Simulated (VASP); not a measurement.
Method: PBE GGA with D3 dispersion (Becke-Johnson damping), VASP's PBE PAW potentials (set 64) (plane waves; VASP).

The input files of a VASP run:

### KPOINTS
```
Automatic
0
Gamma
12 12 1
0 0 0
```

**INCAR**
```
! general
SYSTEM  = PbI2 monolayer
PREC    = Normal
ENCUT   = 400   ! plane-wave cut-off (eV)
LREAL   = .False.
LASPH   = .True.

! electronic loop
EDIFF   = 1E-6   ! SCF stop (eV)
NELM    = 100   ! most electronic steps
NELMIN  = 4
ALGO    = Normal
LMAXMIX = 4

! smearing
ISMEAR  = 0   ! Gaussian
SIGMA   = 0.05   ! width (eV)

! functional
GGA     = PE
IVDW    = 12   ! D3, Becke-Johnson

! output
LWAVE   = .False.
LCHARG  = .False.
LORBIT  = 11
LVHAR   = .True.
```

**POSCAR**
```
PbI2 monolayer
1
    4.5378807042     0.0000000000     0.0000000000
   -2.2689403521     3.9299201318     0.0000000000
   -0.0000000000     0.0000000000    19.8838191946
I Pb
2 1
Direct
  0.6666670000   0.3333330000   0.4041111614
  0.3333330000   0.6666670000   0.5958888386
  0.0000000000   1.0000000000   0.5000000000
```

POTCAR, in this order: I Pb_d (PBE.64 set). Program: vasp_std. Read from the step before: WAVECAR.

The run wrote:

**OUTCAR**
```
 ion  position               nearest neighbor table
   1  0.667  0.333  0.404-   3 3.24   3 3.24   3 3.24
   2  0.333  0.667  0.596-   3 3.24   3 3.24   3 3.24
   3  0.000  0.000  0.500-   1 3.24   2 3.24   1 3.24   2 3.24   1 3.24   2 3.24
  LATTYP: Found a hexagonal cell.
 ALAT       =     4.5378807042
 C/A-ratio  =     4.3817412776
 Subroutine PRICEL returns:
 Original cell was already a primitive cell.
 Subroutine GETGRP returns: Found 12 space group operations
The static configuration has the point symmetry D_3d.
The dynamic configuration has the point symmetry D_3d.
 Subroutine INISYM returns: Found 12 space group operations
 Subroutine IBZKPT returns following result:
 Found     19 irreducible k-points:

 Following reciprocal coordinates:
            Coordinates               Weight
  0.000000  0.000000  0.000000      1.000000
  0.083333  0.000000  0.000000      6.000000
  0.166667 -0.000000  0.000000      6.000000
  0.250000 -0.000000  0.000000      6.000000
  0.333333 -0.000000  0.000000      6.000000
  0.416667 -0.000000  0.000000      6.000000
  0.500000 -0.000000  0.000000      3.000000
...
```

File OSZICAR:
```
       N       E                     dE             d eps       ncg     rms          rms(c)
DAV:   1    -0.859243413005E+01   -0.85924E+01   -0.10096E-03   714   0.504E-01    0.138E-03
DAV:   2    -0.859243403164E+01    0.98416E-07   -0.41343E-07   680   0.925E-03    0.714E-04
DAV:   3    -0.859243406971E+01   -0.38072E-07   -0.12723E-07   402   0.496E-03    0.330E-04
DAV:   4    -0.859243412430E+01   -0.54587E-07   -0.38423E-08   400   0.268E-03
   1 F= -.92478760E+01 E0= -.92478760E+01  d E =-.131883E-13
```

### OUTCAR
```
------------------------ aborting loop because EDIFF is reached ----------------------------------------
 Edisp (eV)   -0.65544
  FORCE on cell =-STRESS in cart. coord.  units (eV):
  Direction    XX          YY          ZZ          XY          YZ          ZX
  --------------------------------------------------------------------------------------
  Total       0.07691     0.07691     0.04573    -0.00000     0.00000     0.00000
  in kB       0.34750     0.34750     0.20661    -0.00000     0.00000     0.00000
  external pressure =        0.30 kB  Pullay stress =        0.00 kB
  volume of cell :      354.60
      direct lattice vectors                 reciprocal lattice vectors
     4.537880704  0.000000000  0.000000000     0.220367186  0.127229049  0.000000000
    -2.268940352  3.929920132  0.000000000     0.000000000  0.254458097  0.000000000
     0.000000000  0.000000000 19.883819195     0.000000000  0.000000000  0.050292149
  FREE ENERGIE OF THE ION-ELECTRON SYSTEM (eV)
  ---------------------------------------------------
  free  energy   TOTEN  =        -9.2478760381 eV

  energy  without entropy=       -9.2478760381  energy(sigma->0) =       -9.24787604

 total charge

# of ion       s       p       d       tot
------------------------------------------
    1        1.513   2.769   0.010   4.292
    2        1.513   2.769   0.010   4.292
    3        1.500   0.483   9.837  11.820
--------------------------------------------------
tot          4.525   6.021   9.857  20.403
```
(Selected blocks of OUTCAR.)

File OUTCAR:
```
 val. band max:       -3.2346511827   @ k =   0.1667  -0.0000   0.0000

 cond. band min:      -0.6245044874   @ k =   0.0000   0.0000   0.0000


 Fermi energy:        -2.9791185237

 k-point     1 :       0.0000    0.0000    0.0000
  band No.  band energies     occupation
      1     -19.1607      2.00000
      2     -19.1607      2.00000
      3     -19.1428      2.00000
      4     -19.1382      2.00000
      5     -19.1382      2.00000
      6     -15.0475      2.00000
      7     -14.5431      2.00000
      8      -9.8675      2.00000
      9      -4.3822      2.00000
     10      -3.9769      2.00000
     11      -3.9769      2.00000
     12      -3.7416      2.00000
     13      -3.7416      2.00000
     14      -3.5829      2.00000
     15      -0.6245      0.00000
     16       0.2961      0.00000
     17       0.2961      0.00000
     18       2.4506      0.00000

 k-point     2 :       0.0833    0.0000    0.0000
  band No.  band energies     occupation
      1     -19.1626      2.00000
      2     -19.1594      2.00000
      3     -19.1420      2.00000
      4     -19.1392      2.00000
      5     -19.1382      2.00000
      6     -15.0173      2.00000
      7     -14.5250      2.00000
      8      -9.8914      2.00000
      9      -4.3726      2.00000
     10      -4.3261      2.00000
     11      -4.0728      2.00000
     12      -3.9229      2.00000
     13      -3.7263      2.00000
     14      -3.3605      2.00000
     15      -0.4065      0.00000
     16       0.2324      0.00000
     17       0.3612      0.00000
     18       2.5931      0.00000

 k-point     3 :       0.1667   -0.0000    0.0000
  band No.  band energies     occupation
      1     -19.1685      2.00000
      2     -19.1563      2.00000
      3     -19.1420      2.00000
      4     -19.1391      2.00000
      5     -19.1378      2.00000
      6     -14.9307      2.00000
      7     -14.4760      2.00000
      8      -9.9641      2.00000
      9      -4.8395      2.00000
...
```

Unless said otherwise, spin-orbit coupling is left out, though it shifts the bands of the heavy elements here.

The cell is a sheet with vacuum, built from PbI2 (1T layered).
